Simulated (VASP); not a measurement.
Level of theory: PBE GGA with D3 dispersion (zero damping), VASP's PBE PAW potentials (set 64) (plane waves; VASP).

VASP ran on this input.

POSCAR:
```
Be
1.0
  1.1163007252  -1.9334894110   0.0000000000
  1.1163007252   1.9334894110   0.0000000000
  0.0000000000   0.0000000000   3.5126978976
Be
2
Cartesian
  1.1163007252   0.6444977593   0.8781744744
  1.1163007252  -0.6444977593   2.6345234232
```

File KPOINTS:
```
k-points along high-symmetry lines
10
Line-mode
Reciprocal
  0.000000   0.000000   0.000000 ! GAMMA
  0.000000   0.500000   0.000000 ! M

  0.000000   0.500000   0.000000 ! M
 -0.333333   0.666667   0.000000 ! K

 -0.333333   0.666667   0.000000 ! K
  0.000000   0.000000   0.000000 ! GAMMA

  0.000000   0.000000   0.000000 ! GAMMA
  0.000000   0.000000   0.500000 ! A

  0.000000   0.000000   0.500000 ! A
  0.000000   0.500000   0.500000 ! L

  0.000000   0.500000   0.500000 ! L
 -0.333333   0.666667   0.500000 ! H

 -0.333333   0.666667   0.500000 ! H
  0.000000   0.000000   0.500000 ! A

  0.000000   0.500000   0.500000 ! L
  0.000000   0.500000   0.000000 ! M

 -0.333333   0.666667   0.500000 ! H
 -0.333333   0.666667   0.000000 ! K
```

### INCAR
```
SYSTEM = Be
PREC = Accurate
ENCUT = 520
EDIFF = 1E-7
NELM = 100
ALGO = Normal
LREAL = .FALSE.
LASPH = .TRUE.
ISMEAR = 0
SIGMA = 0.05
GGA = PE
IVDW = 11
LWAVE = .FALSE.
LCHARG = .FALSE.
LORBIT = 11
ICHARG = 11
```

POTCAR, in this order: Be (PBE.64 set). Program: vasp_std. Read from the step before: CHGCAR.

The resulting files:

File OSZICAR:
```
       N       E                     dE             d eps       ncg     rms          rms(c)
DAV:   1    -0.163999511267E+01   -0.16400E+01   -0.18751E+03  1098   0.545E+02
DAV:   2    -0.664751689808E+01   -0.50075E+01   -0.48475E+01  1626   0.655E+01
DAV:   3    -0.667882937078E+01   -0.31312E-01   -0.30737E-01  1416   0.458E+00
DAV:   4    -0.667886903136E+01   -0.39661E-04   -0.39660E-04  1500   0.140E-01
DAV:   5    -0.667886921261E+01   -0.18125E-06   -0.18143E-06  1392   0.410E-03
DAV:   6    -0.667886921400E+01   -0.13867E-08   -0.12327E-08  1440   0.274E-04
   1 F= -.71605674E+01 E0= -.71591525E+01  d E =-.282979E-02
```

File OUTCAR:
```
 val. band max:        6.3605011021   @ k =  -0.3333   0.6667   0.0000

 cond. band min:       6.5668192381   @ k =  -0.3333   0.6667   0.3889



 k-point     1 :       0.0000    0.0000    0.0000
  band No.  band energies     occupation
      1      -4.2093      2.00000
      2       2.7883      2.00000
      3       8.6443      0.00000
      4      23.8886      0.00000
      5      23.8887      0.00000
      6      26.8250      0.00000

 k-point     2 :       0.0000    0.0556    0.0000
  band No.  band energies     occupation
      1      -4.1193      2.00000
      2       2.9080      2.00000
      3       8.6676      0.00000
      4      23.1235      0.00000
      5      23.3042      0.00000
      6      26.8483      0.00000

 k-point     3 :       0.0000    0.1111    0.0000
  band No.  band energies     occupation
      1      -3.8489      2.00000
      2       3.2667      2.00000
      3       8.7314      0.00000
      4      21.2681      0.00000
      5      22.1424      0.00000
      6      26.8126      0.00000

 k-point     4 :       0.0000    0.1667    0.0000
  band No.  band energies     occupation
      1      -3.3980      2.00000
      2       3.8632      2.00000
      3       8.8096      0.00000
      4      19.0004      0.00000
      5      20.9165      0.00000
      6      26.5345      0.00000

 k-point     5 :       0.0000    0.2222    0.0000
  band No.  band energies     occupation
      1      -2.7664      2.00000
      2       4.6952      2.00000
      3       8.8279      0.00000
      4      16.7850      0.00000
      5      19.7928      0.00000
      6      24.9674      0.00000

 k-point     6 :       0.0000    0.2778    0.0000
  band No.  band energies     occupation
      1      -1.9554      2.00000
      2       5.7583      2.00000
      3       8.6028      0.00000
      4      14.9962      0.00000
      5      18.8346      0.00000
      6      22.5028      0.00000

...
```

The density is held fixed in this step, so its total energy and stress have no physical meaning. Be is a metal: the "val. band max" and "cond. band min" lines only give the highest filled and lowest empty levels among the sampled k-points, not the edges of a gap. The occupations are set by filling the points on the path, so the Fermi level has to come from the earlier run on a regular mesh.

The compound is Be in the hcp structure. It was relaxed first, which changed the volume by -7 %.
